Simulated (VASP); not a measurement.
Output of a VASP run:

### OSZICAR
```
...
DAV:   5    -0.302517753945E+02   -0.19625E-02   -0.19619E-02   766   0.919E-01    0.339E+01
DAV:   6    -0.261618085656E+02    0.40900E+01   -0.22479E+01   790   0.392E+01    0.187E+01
DAV:   7    -0.260229749204E+02    0.13883E+00   -0.20114E+00   696   0.122E+01    0.127E+01
DAV:   8    -0.260651214288E+02   -0.42147E-01   -0.96846E-01   710   0.531E+00    0.361E+00
DAV:   9    -0.259779021502E+02    0.87219E-01   -0.25121E-01   818   0.343E+00    0.105E+00
DAV:  10    -0.259764580257E+02    0.14441E-02   -0.52692E-02   689   0.130E+00    0.270E-01
DAV:  11    -0.259763612035E+02    0.96822E-04   -0.61482E-04   693   0.170E-01    0.109E-01
DAV:  12    -0.259763475952E+02    0.13608E-04   -0.16783E-04   734   0.753E-02    0.894E-02
DAV:  13    -0.259763473071E+02    0.28806E-06   -0.68658E-06   649   0.231E-02
   1 F= -.96809432E+01 E0= -.96809432E+01  d E =-.968094E+01
       N       E                     dE             d eps       ncg     rms          rms(c)
DAV:   1    -0.364535959226E+02   -0.10477E+02   -0.21823E+02   702   0.115E+02    0.261E+01
DAV:   2    -0.238520674538E+02    0.12602E+02   -0.51098E+01   729   0.520E+01    0.939E+00
DAV:   3    -0.236495166272E+02    0.20255E+00   -0.96114E-01   702   0.585E+00    0.645E+00
DAV:   4    -0.235513740566E+02    0.98143E-01   -0.11546E-01   712   0.377E+00    0.909E-01
DAV:   5    -0.235481037360E+02    0.32703E-02   -0.32773E-02   715   0.139E+00    0.407E-01
DAV:   6    -0.235472599217E+02    0.84381E-03   -0.81151E-03   672   0.537E-01    0.211E-01
DAV:   7    -0.235472708742E+02   -0.10952E-04   -0.34840E-04   669   0.143E-01    0.109E-01
DAV:   8    -0.235473140123E+02   -0.43138E-04   -0.50156E-05   672   0.500E-02    0.219E-02
DAV:   9    -0.235473108832E+02    0.31291E-05   -0.38013E-06   569   0.169E-02    0.765E-03
DAV:  10    -0.235473107779E+02    0.10527E-06   -0.20646E-06   469   0.864E-03
   2 F= -.92915893E+01 E0= -.92915893E+01  d E =0.389354E+00
       N       E                     dE             d eps       ncg     rms          rms(c)
DAV:   1    -0.307592037445E+02   -0.72119E+01   -0.95129E+01   677   0.798E+01    0.163E+01
DAV:   2    -0.255959003892E+02    0.51633E+01   -0.18734E+01   708   0.311E+01    0.104E+01
DAV:   3    -0.254498842687E+02    0.14602E+00   -0.42044E-01   693   0.556E+00    0.730E+00
DAV:   4    -0.253977534916E+02    0.52131E-01   -0.64203E-02   679   0.177E+00    0.132E+00
DAV:   5    -0.253938157496E+02    0.39377E-02   -0.11539E-02   724   0.103E+00    0.102E-01
DAV:   6    -0.253938716054E+02   -0.55856E-04   -0.66047E-04   674   0.179E-01    0.741E-02
DAV:   7    -0.253938939636E+02   -0.22358E-04   -0.16849E-04   715   0.722E-02    0.302E-02
DAV:   8    -0.253938834711E+02    0.10493E-04   -0.80840E-05   727   0.553E-02    0.223E-02
DAV:   9    -0.253938824901E+02    0.98091E-06   -0.79319E-06   681   0.183E-02
   3 F= -.98073003E+01 E0= -.98073003E+01  d E =-.126357E+00
       N       E                     dE             d eps       ncg     rms          rms(c)
DAV:   1    -0.253753586215E+02    0.18525E-01   -0.19450E-02   698   0.112E+00    0.226E-01
DAV:   2    -0.253742541627E+02    0.11045E-02   -0.42546E-03   714   0.474E-01    0.118E-01
DAV:   3    -0.253742317943E+02    0.22368E-04   -0.62880E-05   697   0.570E-02    0.797E-02
DAV:   4    -0.253742222181E+02    0.95761E-05   -0.14165E-05   691   0.270E-02    0.437E-03
DAV:   5    -0.253742219525E+02    0.26558E-06   -0.17460E-06   357   0.914E-03
   4 F= -.98074045E+01 E0= -.98074045E+01  d E =-.126461E+00
```

File OUTCAR:
```
------------------------ aborting loop because EDIFF is reached ----------------------------------------
  FORCE on cell =-STRESS in cart. coord.  units (eV):
  Direction    XX          YY          ZZ          XY          YZ          ZX
  --------------------------------------------------------------------------------------
  Total       15.5612319     15.5612319     15.5612319      0.0000000      0.0000000      0.0000000
  in kB      299.8923567    299.8923567    299.8923567      0.0000000      0.0000000      0.0000000
  external PRESSURE =      -0.1076433 kB  Pullay stress =     300.0000000 kB
  volume of cell :       83.14
      direct lattice vectors                 reciprocal lattice vectors
     4.364451986 -0.000000000  0.000000000     0.229123840  0.000000000 -0.000000000
    -0.000000000  4.364451986  0.000000000     0.000000000  0.229123840  0.000000000
     0.000000000 -0.000000000  4.364451986    -0.000000000 -0.000000000  0.229123840
  FREE ENERGIE OF THE ION-ELECTRON SYSTEM (eV)
  ---------------------------------------------------
  free  energy   TOTEN  =       -25.3742219525 eV

  energy  without entropy=      -25.3742219525  energy(sigma->0) =      -25.37422195
  enthalpy is  TOTEN    =        -9.8074045001 eV   P V=       15.5668174525

 reached required accuracy - stopping structural energy minimisation
```
(Selected blocks of OUTCAR.)

File POSCAR:
```
Ag2O
1
    4.4315074929     0.0000000000     0.0000000000
    0.0000000000     4.4315074929     0.0000000000
    0.0000000000     0.0000000000     4.4315074929
Ag O
4 2
Direct
  0.7500000000   0.2500000000   0.7500000000
  0.2500000000   0.7500000000   0.7500000000
  0.7500000000   0.7500000000   0.2500000000
  0.2500000000   0.2500000000   0.2500000000
  0.0000000000   0.0000000000   0.0000000000
  0.5000000000   0.5000000000   0.5000000000
```

**Question.** Write an INCAR and KPOINTS that could have produced this output.

**Answer.** Several could match; the one computed here: the input of the run itself, LDA (Ceperley-Alder, Perdew-Zunger), plane waves, VASP's LDA PAW potentials (set 64).

### INCAR
```
LREAL = .FALSE.
LMAXMIX = 4   ! l cut-off of mixed one-centre charges
SIGMA = 0.05
ENCUT = 620   ! plane-wave cut-off (eV)
SYSTEM = Ag2O
PSTRESS = 300   ! kbar
ISMEAR = 0   ! Gaussian
ISIF = 3   ! ions, shape and volume
EDIFF = 1E-6
ALGO = Normal   ! blocked Davidson
IBRION = 2
LCHARG = .FALSE.
NELM = 100   ! most electronic steps
PREC = Accurate
LASPH = .TRUE.   ! aspherical one-centre terms
NSW = 40
LWAVE = .FALSE.
EDIFFG = -0.02
```

### KPOINTS
```
Automatic mesh
0
Gamma
5 5 5
0 0 0
```

POTCAR, in this order: Ag O (LDA.64 set). Program: vasp_std.

Energy and stress use the plane-wave basis of the starting cell.

The compound is Ag2O in the cuprite structure. This run relaxes it under an external pressure of 30 GPa. Symmetry was kept, so distortions that lower it aren't found.
